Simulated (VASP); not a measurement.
Consider the following.

```xyz
2
Lattice="0.0000 2.1366 2.1366 2.1366 0.0000 2.1366 2.1366 2.1366 0.0000" Properties=species:S:1:pos:R:3 pbc="T T T"
Ga     0.0000     0.0000     0.0000
N      2.1366     2.1366     2.1366
```

Computed with PBE GGA, VASP's PBE PAW potentials (set 64) (plane waves; VASP). Settings: 520 eV cut-off, 12×12×12 Γ-centred mesh, tetrahedra with Blöchl corrections, potentials Ga_d N.

**Question.** Tabulate the total density of states (states/eV per cell) against energy (eV; zero at the valence-band maximum or, without a gap, the Fermi level).

**Answer.** 
```
E (eV) | DOS (states/eV)
    -9.96 |  0.00
    -9.72 |  0.00
    -9.48 |  0.00
    -9.24 |  0.00
    -9.00 |  0.00
    -8.76 |  0.00
    -8.52 |  0.00
    -8.28 |  0.00
    -8.04 |  0.01
    -7.80 | #### 0.20
    -7.68 | ##### 0.23
    -7.44 | ####### 0.33
    -7.20 | ######## 0.41
    -6.96 | ########## 0.49
    -6.72 | ############# 0.65
    -6.48 | ###################### 1.07
    -6.24 | ############################## 1.47
    -6.00 | ################### 0.91
    -5.76 | ########## 0.48
    -5.52 | ######## 0.37
    -5.28 | ####### 0.33
    -5.04 | ######### 0.46
    -4.80 | ########### 0.56
    -4.56 | ########### 0.54
    -4.32 | ############ 0.59
    -4.08 | ############ 0.60
    -3.84 | ############# 0.63
    -3.60 | ############# 0.66
    -3.36 | ############### 0.75
    -3.12 | ################## 0.89
    -3.00 | ################### 0.94
    -2.76 | #################### 1.00
    -2.52 | #################### 0.97
    -2.28 | ##################### 1.00
    -2.04 | #################### 0.99
    -1.80 | #################### 0.99
    -1.56 | ##################### 1.03
    -1.32 | ##################### 1.05
    -1.08 | ##################### 1.04
    -0.84 | ###################### 1.08
    -0.60 | ####################### 1.13
    -0.36 | ########################### 1.31
    -0.12 | ######## 0.38
     0.12 |  0.00
     0.36 |  0.00
     0.60 |  0.01
     0.84 | # 0.03
     1.08 | # 0.05
     1.32 | # 0.06
     1.56 | ## 0.08
     1.68 | ## 0.08
     1.92 | ## 0.10
     2.16 | ## 0.12
     2.40 | ### 0.15
     2.64 | #### 0.17
     2.88 | #### 0.20
     3.12 | ##### 0.23
     3.36 | ##### 0.27
     3.60 | ###### 0.31
     3.84 | ####### 0.36
```
Within 2 eV below the valence-band maximum the largest weight inside VASP's projection spheres is N p.

The structure was generated: GaN was put into the rock salt type (Fm-3m), which need not be its known phase. It was relaxed first, which changed the volume by +8 %.
